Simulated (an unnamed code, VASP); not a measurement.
# Al13B5N18 (random alloy of the wurtzite AlN-BN line, x = 0.2778) in two plane-wave programs

Aim: how closely do two programs agree when they are given the same cell, functional and k mesh? Of the first pair: The structure shown is the start of the unnamed-code relaxation below; VASP solves that cell, so the two are compared at the walk's first step.

Main program and level: unnamed code; plane waves, with VASP 6.6.1 beside it; PBE.

## 1. The structure

The cell holds 72 atoms: 10 B, 36 N and 26 Al. Its edges and angles: a = 8.915 Å, b = 8.915 Å, c = 9.601 Å, α = 90.0°, β = 90.0°, γ = 120.0°. It derives from AlN (wurtzite AlN-BN), repeated 3×3×2. Wurtzite AlN-BN: 72 atoms, 10 of 36 Al sites given to B at random, cell and internal coordinates interpolated linearly between the end members (Vegard's rule); (so at first; earlier steps may have moved the atoms), displaced by a Gaussian of 0.02 A. Lattice constants are starting values near those of PBE.

As a file:

```cif
data_structure
_symmetry_space_group_name_H-M 'P 1'
_symmetry_Int_Tables_number 1
_cell_length_a 8.9146
_cell_length_b 8.9146
_cell_length_c 9.6008
_cell_angle_alpha 90.000
_cell_angle_beta 90.000
_cell_angle_gamma 120.000
_cell_volume 660.76
loop_
_atom_site_label
_atom_site_type_symbol
_atom_site_fract_x
_atom_site_fract_y
_atom_site_fract_z
_atom_site_occupancy
B1 B 0.00285 0.99842 0.99890 1
B2 B 0.11140 0.89041 0.25175 1
B3 B 0.99993 0.66991 0.50107 1
B4 B 0.11562 0.89283 0.75455 1
B5 B 0.33483 0.00227 0.00066 1
B6 B 0.44595 0.22420 0.24954 1
B7 B 0.33262 0.33345 0.99871 1
B8 B 0.33228 0.66466 0.00265 1
B9 B 0.44853 0.88976 0.24750 1
B10 B 0.66913 0.32842 0.99865 1
N11 N 0.10982 0.22446 0.05476 1
N12 N 0.00134 0.00380 0.30526 1
N13 N 0.10842 0.22178 0.55773 1
N14 N 0.00374 0.00234 0.81060 1
N15 N 0.10866 0.55486 0.06066 1
N16 N 0.99723 0.33159 0.30953 1
N17 N 0.11253 0.55506 0.55771 1
N18 N 0.99882 0.33383 0.81393 1
N19 N 0.10884 0.88593 0.05883 1
N20 N 0.00246 0.66741 0.31140 1
N21 N 0.11108 0.89015 0.55940 1
N22 N 0.99500 0.66293 0.80851 1
N23 N 0.43951 0.22143 0.06128 1
N24 N 0.33312 0.00048 0.31041 1
N25 N 0.44545 0.22254 0.56191 1
N26 N 0.33245 0.00110 0.80972 1
N27 N 0.44543 0.55440 0.06211 1
N28 N 0.33466 0.33525 0.30757 1
N29 N 0.44625 0.55775 0.55777 1
N30 N 0.33116 0.33624 0.81042 1
N31 N 0.44645 0.88409 0.06213 1
N32 N 0.33504 0.66621 0.30830 1
N33 N 0.44372 0.89024 0.55717 1
N34 N 0.33424 0.66893 0.81112 1
N35 N 0.77947 0.22282 0.06098 1
N36 N 0.67214 0.00114 0.30935 1
N37 N 0.77459 0.22089 0.55748 1
N38 N 0.66755 0.00256 0.81000 1
N39 N 0.78309 0.56212 0.05904 1
N40 N 0.66690 0.33510 0.30889 1
N41 N 0.78054 0.55526 0.55827 1
N42 N 0.66801 0.33633 0.81033 1
N43 N 0.77491 0.89045 0.06043 1
N44 N 0.66778 0.66521 0.31363 1
N45 N 0.77433 0.88599 0.56363 1
N46 N 0.66375 0.66346 0.81138 1
Al47 Al 0.11404 0.22025 0.25066 1
Al48 Al 0.99877 0.99900 0.50236 1
Al49 Al 0.11196 0.22374 0.74771 1
Al50 Al 0.00114 0.33155 0.99974 1
Al51 Al 0.10904 0.55453 0.24857 1
Al52 Al 0.99780 0.33394 0.50346 1
Al53 Al 0.11163 0.55994 0.75011 1
Al54 Al 0.00107 0.66827 0.00062 1
Al55 Al 0.33393 0.00031 0.49860 1
Al56 Al 0.44737 0.22270 0.74922 1
Al57 Al 0.44612 0.55709 0.24772 1
Al58 Al 0.33279 0.33342 0.49714 1
Al59 Al 0.44353 0.55216 0.74992 1
Al60 Al 0.33128 0.66808 0.50165 1
Al61 Al 0.44630 0.88901 0.74961 1
Al62 Al 0.66803 0.00036 0.00016 1
Al63 Al 0.77393 0.21591 0.25216 1
Al64 Al 0.66621 0.99969 0.50004 1
Al65 Al 0.77796 0.22146 0.75103 1
Al66 Al 0.77758 0.55497 0.25277 1
Al67 Al 0.66422 0.33415 0.50105 1
Al68 Al 0.77935 0.55618 0.75058 1
Al69 Al 0.67238 0.66953 0.00137 1
Al70 Al 0.78095 0.89159 0.24916 1
Al71 Al 0.66140 0.66211 0.49656 1
Al72 Al 0.77530 0.88541 0.75232 1
```

## 2. The unnamed code: relaxation, PBE

The unnamed code runs on its default PAW (the set named soft_2) files.

The two programs are compared at the cell with which this relaxation starts, whose forces are those of its first step.

File input.yaml:

```yaml
crystal:
  lattice:
    - [8.91462, 0.0, 0.0]
    - [-4.45731, 7.72029, 0.0]
    - [0.0, 0.0, 9.60076]
  atoms:
    - { symbol: B, position: [0.00285, 0.99842, 0.9989] }
    - { symbol: "N", position: [0.10982, 0.22446, 0.05476] }
    - { symbol: Al, position: [0.11404, 0.22025, 0.25066] }
    - { symbol: "N", position: [0.00133, 0.00379, 0.30526] }
    - { symbol: Al, position: [0.99878, 0.99901, 0.50236] }
    - { symbol: "N", position: [0.10842, 0.22178, 0.55773] }
    - { symbol: Al, position: [0.11196, 0.22373, 0.74771] }
    - { symbol: "N", position: [0.00374, 0.00234, 0.8106] }
    - { symbol: Al, position: [0.00114, 0.33156, 0.99974] }
    - { symbol: "N", position: [0.10866, 0.55486, 0.06066] }
    - { symbol: Al, position: [0.10905, 0.55453, 0.24857] }
    - { symbol: "N", position: [0.99723, 0.33159, 0.30953] }
    - { symbol: Al, position: [0.9978, 0.33394, 0.50346] }
    - { symbol: "N", position: [0.11253, 0.55506, 0.55771] }
    - { symbol: Al, position: [0.11163, 0.55994, 0.75011] }
    - { symbol: "N", position: [0.99882, 0.33383, 0.81393] }
    - { symbol: Al, position: [0.00107, 0.66827, 0.00063] }
    - { symbol: "N", position: [0.10884, 0.88593, 0.05883] }
    - { symbol: B, position: [0.1114, 0.89041, 0.25175] }
    - { symbol: "N", position: [0.00246, 0.66741, 0.3114] }
    - { symbol: B, position: [0.99993, 0.66991, 0.50107] }
    - { symbol: "N", position: [0.11108, 0.89015, 0.5594] }
    - { symbol: B, position: [0.11562, 0.89283, 0.75455] }
    - { symbol: "N", position: [0.995, 0.66293, 0.80851] }
    - { symbol: B, position: [0.33483, 0.00227, 0.00066] }
    - { symbol: "N", position: [0.43951, 0.22143, 0.06128] }
    - { symbol: B, position: [0.44595, 0.2242, 0.24954] }
    - { symbol: "N", position: [0.33312, 0.00048, 0.31041] }
    - { symbol: Al, position: [0.33393, 0.00031, 0.4986] }
    - { symbol: "N", position: [0.44545, 0.22254, 0.56191] }
    - { symbol: Al, position: [0.44737, 0.2227, 0.74922] }
    - { symbol: "N", position: [0.33245, 0.0011, 0.80972] }
    - { symbol: B, position: [0.33262, 0.33345, 0.99871] }
    - { symbol: "N", position: [0.44543, 0.5544, 0.06211] }
    - { symbol: Al, position: [0.44612, 0.55709, 0.24772] }
    - { symbol: "N", position: [0.33467, 0.33525, 0.30757] }
    - { symbol: Al, position: [0.33278, 0.33342, 0.49714] }
    - { symbol: "N", position: [0.44625, 0.55775, 0.55777] }
    - { symbol: Al, position: [0.44353, 0.55216, 0.74992] }
    - { symbol: "N", position: [0.33116, 0.33624, 0.81041] }
    - { symbol: B, position: [0.33227, 0.66466, 0.00265] }
    - { symbol: "N", position: [0.44645, 0.88408, 0.06213] }
    - { symbol: B, position: [0.44853, 0.88976, 0.2475] }
    - { symbol: "N", position: [0.33504, 0.6662, 0.3083] }
    - { symbol: Al, position: [0.33129, 0.66809, 0.50165] }
    - { symbol: "N", position: [0.44372, 0.89024, 0.55717] }
    - { symbol: Al, position: [0.4463, 0.88901, 0.74961] }
    - { symbol: "N", position: [0.33423, 0.66892, 0.81112] }
    - { symbol: Al, position: [0.66803, 0.00036, 0.00016] }
    - { symbol: "N", position: [0.77947, 0.22282, 0.06098] }
    - { symbol: Al, position: [0.77393, 0.21591, 0.25216] }
    - { symbol: "N", position: [0.67214, 0.00114, 0.30935] }
    - { symbol: Al, position: [0.66621, 0.99969, 0.50004] }
    - { symbol: "N", position: [0.77459, 0.22088, 0.55748] }
    - { symbol: Al, position: [0.77795, 0.22145, 0.75103] }
    - { symbol: "N", position: [0.66755, 0.00256, 0.81] }
    - { symbol: B, position: [0.66913, 0.32842, 0.99865] }
    - { symbol: "N", position: [0.78308, 0.56211, 0.05904] }
    - { symbol: Al, position: [0.77758, 0.55497, 0.25277] }
    - { symbol: "N", position: [0.6669, 0.3351, 0.30889] }
    - { symbol: Al, position: [0.66422, 0.33415, 0.50105] }
    - { symbol: "N", position: [0.78054, 0.55527, 0.55827] }
    - { symbol: Al, position: [0.77935, 0.55618, 0.75058] }
    - { symbol: "N", position: [0.66801, 0.33634, 0.81033] }
    - { symbol: Al, position: [0.67238, 0.66954, 0.00137] }
    - { symbol: "N", position: [0.77491, 0.89045, 0.06043] }
    - { symbol: Al, position: [0.78095, 0.89159, 0.24916] }
    - { symbol: "N", position: [0.66779, 0.66521, 0.31363] }
    - { symbol: Al, position: [0.6614, 0.66211, 0.49656] }
    - { symbol: "N", position: [0.77433, 0.88599, 0.56363] }
    - { symbol: Al, position: [0.77531, 0.88541, 0.75232] }
    - { symbol: "N", position: [0.66375, 0.66346, 0.81138] }
kpoints:
  mp_grid: { grid: [2, 2, 2] }
hamiltonian:
  xc: pbe
scf:
  occupations: { method: fermi_dirac, width: 0.025 }
output:
  forces: true
relax:
  f_tol: 0.04
  max_steps: 150
  cell: {}
```

Started as:

```bash
dft run input.yaml --threads 4 --pin off --max-ram 8192MiB --backend cpu --events-out ev --progress --plain --runs-dir out
```

Numbers of over 12 decimals in the logs are rounded to 6 here.

The program printed:

```text
Engine: dft, aarch64-unknown-linux-gnu
Pseudopotentials: kind: paw
Pseudopotential: B, paw, valence charge 3, recommended cutoff 420 eV (normal), B.paw
Pseudopotential: N, paw, valence charge 5, recommended cutoff 420 eV (normal), N.paw
Pseudopotential: Al, paw, valence charge 3, recommended cutoff 420 eV (normal), Al.paw
Functional definition: PBE
  parameter kappa = 0.804
  parameter beta = 0.066725
  exchange = pbe_x(kappa = kappa, mu = beta*pi^2/3)
  correlation = pbe_c(beta = beta)
Crystal: 72 atoms, lattice volume = 660.757 Å³
Basis set: ecut = 420 eV, 12903 PW (Γ), exchange–correlation on 120×120×144 points (8 copies of the dense FFT grid, shifted against one another)
Bands: 216, of which v1, the nominal top of the filled ones, is band 144 counted from 1 (143 counted from 0)
Symmetry: 1 space group operations
Space group: P1 (ITA 1), of the structure as read, at distance tolerance 8.7e-5 Å
k-points: 8
Non-local potential: B, projectors of the file, l = 0: 2, l = 1: 2, l = 2: 1
Non-local potential: N, projectors of the file, l = 0: 2, l = 1: 2, l = 2: 1
Non-local potential: Al, projectors of the file, l = 0: 2, l = 1: 2, l = 2: 1
PAW form: soft (Blöchl's): semilocal exchange-correlation on the pseudo side does not see the compensation charge
PAW one-centre angular grid: B, 110 points (default); XC on 64 Gauss nodes
PAW one-centre angular grid: N, 110 points (default); XC on 64 Gauss nodes
PAW one-centre angular grid: Al, 110 points (default); XC on 64 Gauss nodes
Initial density: superposition of atomic densities (neutral atoms: chi_scale 0, normalization atom), corrected by the library's trained network
Initial wavefunctions: pseudopotential atomic-orbital guess
Functional: x = pbe(κ = 0.804, μ = 0.219515), c = pbe(β = 0.066725)
SCF iter   1: F=—  HF=-29422.908290 eV  |F-HF|=—  |Δ(HF+E_count)|=         —  Δρ=3.16e-3  dr2=2.24e-1  ethr=1.77e-3  ⟨swp⟩=5.4  Hψ=7484  notcnv=0  defer=319
preconditioner: auto → Resta (q_TF=auto, 2.376 Å⁻¹)  ε∞=4.3  [insulator: Δε(μ)=4.574 eV  Ē_g=13.503 eV  σ=0.025 eV  W_gap=1.00  n_scr=144 (ndim 8)  ℏωp=24.5 eV  f_vac=0.000  D(μ)=0.00/eV (n_scr^D=0)  ε∞_Penn≈4.3]
SCF iter   2: F=—  HF=-29422.874647 eV  |F-HF|=—  |Δ(HF+E_count)|=   3.36e-2  Δρ=1.61e-3  dr2=8.43e-2  ethr=7.79e-5  ⟨swp⟩=1.4  Hψ=2006  notcnv=0  defer=479
SCF iter   3: F=—  HF=-29422.855289 eV  |F-HF|=—  |Δ(HF+E_count)|=   1.94e-2  Δρ=4.69e-4  dr2=3.48e-3  ethr=2.93e-5  ⟨swp⟩=2.1  Hψ=1880  notcnv=0  defer=509
SCF iter   4: F=—  HF=-29422.854278 eV  |F-HF|=—  |Δ(HF+E_count)|=   1.01e-3  Δρ=1.31e-4  dr2=1.44e-4  ethr=1.21e-6  ⟨swp⟩=2.1  Hψ=1934  notcnv=0  defer=509
SCF iter   5: F=—  HF=-29422.854251 eV  |F-HF|=—  |Δ(HF+E_count)|=   2.70e-5  Δρ=3.35e-5  dr2=8.14e-6  ethr=4.98e-8  ⟨swp⟩=2.1  Hψ=2268  notcnv=0  defer=509
SCF iter   6: F=—  HF=-29422.852748 eV  |F-HF|=—  |Δ(HF+E_count)|=   1.50e-3  Δρ=1.13e-5  dr2=7.37e-7  ethr=2.83e-9  ⟨swp⟩=2.0  Hψ=2880  notcnv=0  defer=524
SCF iter   7: F=-29422.852748 eV  HF=-29422.852748 eV  |F-HF|=1.29e-8  |Δ(HF+E_count)|=   8.25e-8  Δρ=2.25e-6  dr2=3.76e-8  ethr=3.47e-11  ⟨swp⟩=4.0  Hψ=4814  notcnv=0
SCF 1 converged in 7 iterations: F = -29422.852748 eV  dr2 = 3.76e-8
  greatest PAW one-centre occupation: 0.798 electrons in one spin orbital (limit 2), on the N atom at site 67 (counted from 0), in its partial waves of l = 0
relax step   1: F+E_penalty+E_count = -29422.85274800 eV  Δ(F+E_penalty+E_count) = +0.000e0 eV  max|allowed force component| = 5.200e0 eV/Å  Δτ_max = 0.0000 Å  P = +9.847 GPa  Ω = 660.757 Å³  (7 SCF iters, dr2 threshold 1.00e-7 eV, accepted)
Crystal: 72 atoms, lattice volume = 657.308 Å³
Basis set: ecut = 420 eV, 12835 PW (Γ), exchange–correlation on 120×120×144 points (8 copies of the dense FFT grid, shifted against one another)
Initial density: handed on by an earlier stage of this run
Initial wavefunctions: those handed on with the density
iter 1 solved again at ethr=1.50e-3 eV; its pass at ethr=3.10e-3 eV (dr2=4.32e0 eV) is discarded
SCF iter   1: F=—  HF=-29434.770060 eV  |F-HF|=—  |Δ(HF+E_count)|=         —  Δρ=2.45e-2  dr2=4.37e0  ethr=1.50e-3  ⟨swp⟩=7.1  Hψ=8309  notcnv=0  defer=1
preconditioner: auto → Resta (q_TF=auto, 2.378 Å⁻¹)  ε∞=4.2  [insulator: Δε(μ)=4.699 eV  Ē_g=13.795 eV  σ=0.025 eV  W_gap=1.00  n_scr=144 (ndim 8)  ℏωp=24.6 eV  f_vac=0.000  D(μ)=0.00/eV (n_scr^D=0)  ε∞_Penn≈4.2]
SCF iter   2: F=—  HF=-29433.706500 eV  |F-HF|=—  |Δ(HF+E_count)|=    1.06e0  Δρ=1.02e-2  dr2=6.26e-1  ethr=1.50e-3  ⟨swp⟩=3.6  Hψ=2962  notcnv=0  defer=395
SCF iter   3: F=—  HF=-29433.560452 eV  |F-HF|=—  |Δ(HF+E_count)|=   1.46e-1  Δρ=3.00e-3  dr2=4.83e-2  ethr=2.17e-4  ⟨swp⟩=2.5  Hψ=2315  notcnv=0  defer=526
SCF iter   4: F=—  HF=-29433.553556 eV  |F-HF|=—  |Δ(HF+E_count)|=   6.90e-3  Δρ=9.64e-4  dr2=7.00e-3  ethr=1.68e-5  ⟨swp⟩=2.0  Hψ=2242  notcnv=0  defer=526
[...]
atom  32  N     -0.00665793    -0.00601079     0.00510868
  atom  33  B      0.00483698    -0.00262794     0.00456721
  atom  34  N     -0.00436229     0.00241963    -0.00384119
  atom  35  Al     0.00159122     0.00044720    -0.00052766
  atom  36  N     -0.00036845    -0.00113975     0.00212834
  atom  37  Al     0.00025093     0.00231043    -0.00443561
  atom  38  N      0.00130193     0.00221095     0.00187572
  atom  39  Al    -0.00372700    -0.00058880     0.00131981
  atom  40  N     -0.00158368     0.00415645    -0.00324951
  atom  41  B      0.00325014    -0.00663631    -0.00076663
  atom  42  N      0.00118006    -0.00401241     0.00356208
  atom  43  B     -0.00168951     0.00084049    -0.00516684
  atom  44  N      0.00086288     0.00015613     0.00278688
  atom  45  Al    -0.00223602    -0.00391799    -0.00374551
  atom  46  N      0.00055035     0.00119223     0.00324384
  atom  47  Al     0.00073614    -0.00257667    -0.00040760
  atom  48  N      0.00034103     0.00329880    -0.00092999
  atom  49  Al    -0.00285533     0.00394082     0.00032324
  atom  50  N     -0.00419801     0.00123949    -0.00210531
  atom  51  Al     0.00046355     0.00146357    -0.00276907
  atom  52  N      0.00251917     0.00083183     0.00205363
  atom  53  Al    -0.00007888     0.00003832    -0.00081910
  atom  54  N      0.00145600    -0.00021513     0.00100260
  atom  55  Al     0.00092326     0.00252964     0.00439255
[...]
atom  65  Al     0.00208360    -0.00138756     0.00432356
  atom  66  N     -0.00064686    -0.00425869     0.00021460
  atom  67  Al     0.00218223    -0.00071011    -0.00164563
  atom  68  N     -0.00164910     0.00032154    -0.00115933
  atom  69  Al    -0.00210033    -0.00252960    -0.00190760
  atom  70  N     -0.00064002     0.00125986    -0.00025475
  atom  71  Al     0.00099743     0.00456167     0.00017170
  atom  72  N     -0.00072068    -0.00047183     0.00015384
  max |Σ_I F_I| component: 9.32e-5 eV/Å
--- Stress (GPa, compression-positive) ---
       -0.000331       0.004990       0.001009
        0.004995       0.016298       0.002780
        0.001019       0.002758      -0.009692
  P = ⅓ Tr σ = 0.0021 GPa (0.021 kbar)
--- Relaxed structure (15 steps of the walk, 15 accepted, 2 SCFs on fresh bases) ---
  F+E_penalty+E_count = -29438.27938908 eV   max|allowed force component| = 8.304e-3 eV/Å   (the final SCF, on the basis selected at the relaxed cell)
  cell:  # Å, volume = 675.8706 Å³
    - [9.008744, 0.020646, -0.040137]
    - [-4.486492, 7.858239, 0.037750]
    - [-0.043226, 0.021988, 9.534924]
  atoms:
    - { symbol: B, position: [0.00782694, 0.990290, 0.998683] }
    - { symbol: N, position: [0.112571, 0.196369, 0.042246] }
    - { symbol: Al, position: [0.117847, 0.212911, 0.242068] }
    - { symbol: N, position: [0.017011, -0.010647, 0.307208] }
    - { symbol: Al, position: [1.003853, 0.990449, 0.503317] }
    - { symbol: N, position: [0.112474, 0.218642, 0.560767] }
    - { symbol: Al, position: [0.112006, 0.209052, 0.758377] }
    - { symbol: N, position: [0.012268, -0.020239, 0.824160] }
    - { symbol: Al, position: [0.011682, 0.334464, 0.997888] }
    - { symbol: N, position: [0.140374, 0.565282, 0.051942] }
    - { symbol: Al, position: [0.123620, 0.574994, 0.251451] }
    - { symbol: N, position: [1.001866, 0.334568, 0.297671] }
    - { symbol: Al, position: [1.000536, 0.336533, 0.497382] }
    - { symbol: N, position: [0.100652, 0.570512, 0.547165] }
    - { symbol: Al, position: [0.111444, 0.562742, 0.746239] }
    - { symbol: N, position: [1.004718, 0.334318, 0.802270] }
    - { symbol: Al, position: [0.020869, 0.682510, 0.00262499] }
    - { symbol: N, position: [0.114905, 0.904010, 0.074240] }
    - { symbol: B, position: [0.118663, 0.901010, 0.247622] }
    - { symbol: N, position: [0.015149, 0.696769, 0.319159] }
    - { symbol: B, position: [1.006893, 0.676024, 0.500362] }
    - { symbol: N, position: [0.103520, 0.868162, 0.580427] }
    - { symbol: B, position: [0.110116, 0.881950, 0.761859] }
    - { symbol: N, position: [1.016143, 0.691930, 0.809162] }
    - { symbol: B, position: [0.318226, -0.00135365, 0.014920] }
    - { symbol: N, position: [0.400024, 0.198000, 0.066860] }
    - { symbol: B, position: [0.425088, 0.213458, 0.233303] }
    - { symbol: N, position: [0.326035, 0.00411063, 0.297636] }
    - { symbol: Al, position: [0.326347, -0.0033356, 0.500553] }
    - { symbol: N, position: [0.445164, 0.220490, 0.576926] }
    - { symbol: Al, position: [0.444964, 0.211983, 0.776121] }
    - { symbol: N, position: [0.305786, -0.016612, 0.835979] }
    - { symbol: B, position: [0.296159, 0.260030, 0.992823] }
    - { symbol: N, position: [0.445043, 0.594361, 0.049078] }
    - { symbol: Al, position: [0.441495, 0.564530, 0.239597] }
    - { symbol: N, position: [0.344980, 0.326202, 0.297471] }
    - { symbol: Al, position: [0.336140, 0.329393, 0.496256] }
    - { symbol: N, position: [0.438071, 0.551242, 0.563389] }
    - { symbol: Al, position: [0.438699, 0.543839, 0.766146] }
    - { symbol: N, position: [0.329571, 0.319391, 0.841653] }
    - { symbol: B, position: [0.319969, 0.633375, -0.011793] }
    - { symbol: N, position: [0.426131, 0.919351, 0.073975] }
    - { symbol: B, position: [0.430234, 0.902270, 0.234293] }
    - { symbol: N, position: [0.350360, 0.704534, 0.302705] }
    - { symbol: Al, position: [0.334470, 0.677229, 0.496904] }
    - { symbol: N, position: [0.442104, 0.891122, 0.571087] }
    - { symbol: Al, position: [0.433444, 0.884174, 0.768203] }
    - { symbol: N, position: [0.327892, 0.658559, 0.828747] }
    - { symbol: Al, position: [0.654681, 0.00301073, 0.012204] }
[...]
- { symbol: Al, position: [0.763538, 0.224893, 0.243488] }
[...]
- { symbol: Al, position: [0.657768, 0.997023, 0.492476] }
[...]
- { symbol: Al, position: [0.776954, 0.218555, 0.750931] }
[...]
- { symbol: B, position: [0.723262, 0.364591, 0.984053] }
    - { symbol: N, position: [0.781346, 0.536669, 0.051483] }
    - { symbol: Al, position: [0.777770, 0.552334, 0.252650] }
    - { symbol: N, position: [0.629968, 0.317808, 0.298163] }
    - { symbol: Al, position: [0.660587, 0.332318, 0.494304] }
    - { symbol: N, position: [0.804782, 0.566648, 0.546132] }
    - { symbol: Al, position: [0.791695, 0.564995, 0.745810] }
    - { symbol: N, position: [0.680264, 0.343104, 0.829199] }
    - { symbol: Al, position: [0.670056, 0.667806, -0.000739304] }
    - { symbol: N, position: [0.811639, 0.905491, 0.048620] }
    - { symbol: Al, position: [0.785373, 0.892136, 0.245046] }
    - { symbol: N, position: [0.666005, 0.667958, 0.301934] }
    - { symbol: Al, position: [0.668351, 0.667640, 0.499696] }
    - { symbol: N, position: [0.778300, 0.892104, 0.557883] }
    - { symbol: Al, position: [0.781550, 0.888680, 0.757500] }
    - { symbol: N, position: [0.667670, 0.662226, 0.804579] }
```

It took 6.4 min on 4 threads of Arm Neoverse V1, shared host; peak memory 3.5 GiB.

(Continued in part 2 of 2.)

[Lines on the potential files, build, host, timing and source positions are cut from VASP's logs without a mark.]

[Logs are printed without paths, hosts, clocks, repeated set-up lines and the standing remarks that a program may print on its own settings, such as how far it seeks lower states.]

[Hosts, paths, dates, database ids (printed as entryN), source tags and the programs' standing remarks are cut or masked in the printed files.]

[VASP runs that did not converge can be left out without a line of their own.]
